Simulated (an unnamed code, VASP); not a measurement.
# SnTeSe: VASP beside the unnamed code, part 2 of 2

Aim: how closely do two programs agree when they are given the same cell, functional and k mesh? Of the first pair: The structure shown is the start of the unnamed-code relaxation below; VASP solves that cell, so the two are compared at the walk's first step.

VASP 6.6.1 and the unnamed code.

So far. Step 4 (Comparison): The forces differ by 4.3 meV/Å r.m.s., which is 10.8 % of the r.m.s. force of 0.040 eV/Å (both taken over all components). Where the cell holds vacuum, a pressure given here is an average over it and none of the material. Step 5 (unnamed code: relaxation, PBE): This is the run of step 2 again, met here at its other cell.

## Step 6: VASP: single point, PBE, relaxed atoms in a fixed cell, pair 2

Level of this step: PBE; plane waves and PAW (Sn_d, Se, Te) (VASP).

The same cell, functional, mesh and smearing now go to VASP, with its own data sets.

The input, INCAR:

```
SYSTEM = SnTeSe
PREC = Accurate
ENCUT = 400
EDIFF = 1E-06
NELM = 120
ISMEAR = 1
SIGMA = 0.2
LREAL = .FALSE.
ALGO = Normal
GGA = PE
NBANDS = 19
LORBIT = 11
LWAVE = .FALSE.
LCHARG = .FALSE.
ISIF = 2
LDIPOL = .TRUE.
IDIPOL = 3
DIPOL = 0.5 0.5 0.332
LVHAR = .TRUE.
LASPH = .TRUE.
GGA_COMPAT = .FALSE.
EFERMI = MIDGAP
NELMDL = -8
KPAR = 2
```

The input, POSCAR:

```
SnTeSe
1.0
    4.1922428927      0.0000000000      0.0000000000
   -2.0961214463      3.6305888439      0.0000000000
    0.0000000000      0.0000000000     30.0000000000
Sn Se Te
1 1 1
Direct
    0.0000000000      0.0000000000      0.3347732470
    0.3333333333      0.6666666667      0.3850708312
    0.6666666667      0.3333333333      0.2768225883
```

The input, KPOINTS:

```
Automatic mesh
0
Gamma
12 12 1
0 0 0
```

The projector-augmented-wave data sets are Sn_d, Se and Te (PBE family, release 64).

Started as:

```
mpirun -np 2 vasp_std
```

Numbers of over 12 decimals in the logs are rounded to 6 here.

The log of the run:

```text
[... set-up lines as in an earlier step ...]
 entering main loop
       N       E                     dE             d eps       ncg     rms          rms(c)
DAV:   1     0.154312968034E+03    0.15431E+03   -0.89620E+03   874   0.800E+02
DAV:   2     0.564125516596E+01   -0.14867E+03   -0.14682E+03   958   0.202E+02
DAV:   3    -0.106514418637E+02   -0.16293E+02   -0.16190E+02   923   0.748E+01
DAV:   4    -0.111269446655E+02   -0.47550E+00   -0.47509E+00  1035   0.162E+01
[...]
DAV:  21    -0.109010332353E+02   -0.38454E-05   -0.72365E-08   772   0.132E-03    0.540E-04
DAV:  22    -0.109010375035E+02   -0.42683E-05   -0.18373E-07   672   0.152E-03    0.580E-04
DAV:  23    -0.109010383185E+02   -0.81493E-06   -0.98336E-09   658   0.549E-04
   1 F= -.10901038E+02 E0= -.10903252E+02  d E =0.664210E-02
```

OUTCAR, selected parts (step 6):

```text
  Total       -2.2288845     -2.2288845      0.0010320     -0.0000000      0.0000000     -0.0000000
  in kB       -7.8208397     -7.8208397      0.0036211     -0.0000000      0.0000000     -0.0000000
  external PRESSURE =      -5.2126861 kB  Pullay stress =       0.0000000 kB

 POSITION                                       TOTAL-FORCE (eV/Angst)
 -----------------------------------------------------------------------------------
      0.00000      0.00000     10.04320        -0.000000      0.000000     -0.004016
     -0.00000      2.42039     11.55212         0.000000      0.000000      0.010142
      2.09612      1.21020      8.30468        -0.000000     -0.000000     -0.006126
 -----------------------------------------------------------------------------------
    total drift:                                0.000000      0.000000     -0.002099

  FREE ENERGIE OF THE ION-ELECTRON SYSTEM (eV)
  ---------------------------------------------------
  free  energy   TOTEN  =       -10.9010383185 eV

  energy  without entropy=      -10.9076804153  energy(sigma->0) =      -10.90325235

[... 2 parts as in an earlier step ...]

[... 1 further part left out ...]
[key lines of the parts left out:]
E-fermi :  -3.6226
```

The run ends at a pressure of -0.52 GPa, with forces up to 0.010 eV/Å.

## Step 7: Differences

What differs besides the data sets and the points named for the pairs above, as far as they apply: the data sets hold 46 valence electrons in the unnamed code (on its PAW soft_1 files) and 26 in VASP. Total energies have different zeros and are not compared.

The largest component of a force difference here is 10 meV/Å. Where the cell holds vacuum, a pressure given here is an average over it and none of the material.

## Step 8: unnamed code: relaxation, PBE

The two programs are compared at the cell with which this relaxation starts, whose forces are those of its first step.

The structure compared here is the start of the unnamed-code relaxation; VASP solves that cell, so the two are compared at the walk's first step.

The input, input.yaml:

```yaml
crystal:
  lattice:
    - [3.8728339103, 0.0, 0.0]
    - [-1.9364169551, 3.4577036608, 0.0]
    - [0.0, 0.0, 30.0]
  atoms:
    - { symbol: Sn, position: [-0.0011795054, -0.0023590108, 0.3354476588] }
    - { symbol: Se, position: [0.3321353019, 0.6642706039, 0.3877995988] }
    - { symbol: Te, position: [0.6690442034, 0.3380884068, 0.2734194089] }
  periodic: [true, true, false]
kpoints:
  mp_grid: { grid: [12, 12, 1] }
hamiltonian:
  xc: pbe
  pseudopotentials: { kind: paw, paw: { folder: soft_1 } }
scf:
  occupations: { method: methfessel_paxton, width: 0.2 }
output:
  forces: true
  stress: true
  eigenvalues: true
relax:
  adjacent_minimum: "off"
  f_tol: 0.001
  max_steps: 60
```

Started as:

```
dft run input.yaml --threads 8 --pin off --max-ram 16384MiB --backend cpu --events-out ev --progress --plain --runs-dir out
```

The log of the run:

```text
[...]
Crystal: 3 atoms, lattice volume = 401.733 Å³
Basis set: ecut = 420 eV, 7945 PW (Γ), exchange–correlation on 54×54×432 points (8 copies of the dense FFT grid, shifted against one another)
Bands: 28, of which v1, the nominal top of the filled ones, is band 23 counted from 1 (22 counted from 0)
Symmetry: 2 space group operations
[...]
F+E_penalty+E_count = -18473.94169037 eV   max|allowed force component| = 1.907e-4 eV/Å
  cell:  # Å, volume = 401.7334 Å³
    - [3.8728339103, -2.8001466614498512e-11, 0.0]
    - [-1.936416955125, 3.457704, 0.0]
    - [0.0, 0.0, 30.0]
  atoms:
    - { symbol: Sn, position: [-0.0016904, -0.0033808, 0.335528] }
    - { symbol: Se, position: [0.331497, 0.662994, 0.388034] }
    - { symbol: Te, position: [0.670193, 0.340387, 0.273105] }
[key lines of the parts left out:]
SCF converged after 5 iterations
Free energy (F): -18473.941690 eV
Fermi energy:    -5.088458 eV
P = ½ c Tr σ = 0.9351 N/m
```

The job ended after 24 s (8 threads of AMD EPYC 7B13 (Zen 3), shared host; peak memory 1.2 GiB).

## Step 9: VASP: single point, PBE, start cell, pair 3

The same cell, functional, mesh and smearing now go to VASP, with its own data sets.

Edit INCAR of step 6 so:

```diff
@@ -21,3 +21,2 @@
 GGA_COMPAT = .FALSE.
-EFERMI = MIDGAP
 NELMDL = -8
```

The input, POSCAR:

```
SnTeSe
1.0
    3.8728339103      0.0000000000      0.0000000000
   -1.9364169551      3.4577036608      0.0000000000
    0.0000000000      0.0000000000     30.0000000000
Sn Se Te
1 1 1
Direct
    0.9988204599      0.9976409199      0.3354476667
    0.3321353165      0.6642706331      0.3877996000
    0.6690442725      0.3380885451      0.2734194000
```

KPOINTS is that of step 6.

Started as:

```
mpirun -np 2 vasp_std
```

The log of the run:

```text
[... set-up lines as in an earlier step ...]
 entering main loop
       N       E                     dE             d eps       ncg     rms          rms(c)
DAV:   1     0.155124504662E+03    0.15512E+03   -0.92400E+03  1978   0.831E+02
DAV:   2     0.508007631525E+01   -0.15004E+03   -0.14678E+03  2146   0.205E+02
DAV:   3    -0.107057929950E+02   -0.15786E+02   -0.15686E+02  2093   0.771E+01
DAV:   4    -0.111681556376E+02   -0.46236E+00   -0.46166E+00  2327   0.160E+01
[...]
DAV:  25    -0.109952419944E+02   -0.12073E-05   -0.37015E-08  1754   0.527E-04    0.223E-04
DAV:  26    -0.109952430320E+02   -0.10375E-05   -0.10386E-08  1651   0.318E-04    0.120E-04
DAV:  27    -0.109952433825E+02   -0.35054E-06   -0.28423E-09  1477   0.238E-04
   1 F= -.10995243E+02 E0= -.10994948E+02  d E =-.887399E-03
```

OUTCAR, selected parts (step 9):

```text
  Total        1.1385782      0.6166333      0.2198074      0.0000000     -0.0599472     -0.0000000
  in kB        4.5408333      2.4592329      0.8766275      0.0000000     -0.2390790     -0.0000000
  external PRESSURE =       2.6255646 kB  Pullay stress =       0.0000000 kB

 POSITION                                       TOTAL-FORCE (eV/Angst)
 -----------------------------------------------------------------------------------
      1.93642      3.44955     10.06343        -0.000000     -0.016105      0.013650
     -0.00000      2.29685     11.63399        -0.000000     -0.008542      0.063705
      1.93642      1.16901      8.20258         0.000000      0.024647     -0.077355
 -----------------------------------------------------------------------------------
    total drift:                                0.000000     -0.000272     -0.000152

  FREE ENERGIE OF THE ION-ELECTRON SYSTEM (eV)
  ---------------------------------------------------
  free  energy   TOTEN  =       -10.9952433825 eV

  energy  without entropy=      -10.9943559833  energy(sigma->0) =      -10.99494758

[... 3 further parts left out ...]
[key lines of the parts left out:]
E-fermi :  -2.8314
```

The run ends at a pressure of 0.26 GPa, with forces up to 0.081 eV/Å.

## Step 10: Comparison

What differs besides the data sets and the points named for the pairs above, as far as they apply: the data sets hold 46 valence electrons in the unnamed code (on its PAW soft_1 files) and 26 in VASP. Total energies have different zeros and are not compared.

Forces (eV/Å; atoms numbered as in POSCAR):

| atom | unnamed code x, y, z | VASP x, y, z |
| --- | --- | --- |
| Sn1 | 0.000, -0.016, 0.018 | 0.000, -0.016, 0.014 |
| Se2 | 0.000, -0.008, 0.049 | 0.000, -0.009, 0.064 |
| Te3 | 0.000, 0.025, -0.066 | 0.000, 0.025, -0.077 |

The forces differ by 6.3 meV/Å r.m.s., which is 18.0 % of the r.m.s. force of 0.035 eV/Å (both taken over all components). Where the cell holds vacuum, a pressure given here is an average over it and none of the material.

## Step 11: Summary of results

* r.m.s. force difference (single point, PBE, start cell, pair 1): 4.3 meV/Å
* r.m.s. force difference (single point, PBE, relaxed atoms in a fixed cell, pair 2): 4.2 meV/Å
* r.m.s. force difference (single point, PBE, start cell, pair 3): 6.3 meV/Å

What this shows: The r.m.s. force difference is 6.3 meV/Å (single point, PBE, start cell, pair 3), within the 12 meV/Å picked in this series as the mark of a large difference. The data sets hold unlike numbers of valence electrons (46 in the unnamed code and 26 in VASP), so part of the differences may come from the potentials. 9 further pairs of this series are not shown here. Such differences can come from data sets, numerical settings and the points named under the comparisons, not from the functional's error against experiment.

[Lines on the potential files, build, host, timing and source positions are cut from VASP's logs without a mark.]

[Logs are printed without paths, hosts, clocks, repeated set-up lines and the standing remarks that a program may print on its own settings, such as how far it seeks lower states.]

[Hosts, paths, dates, database ids (printed as entryN), source tags and the programs' standing remarks are cut or masked in the printed files.]

[VASP runs that did not converge can be left out without a line of their own.]
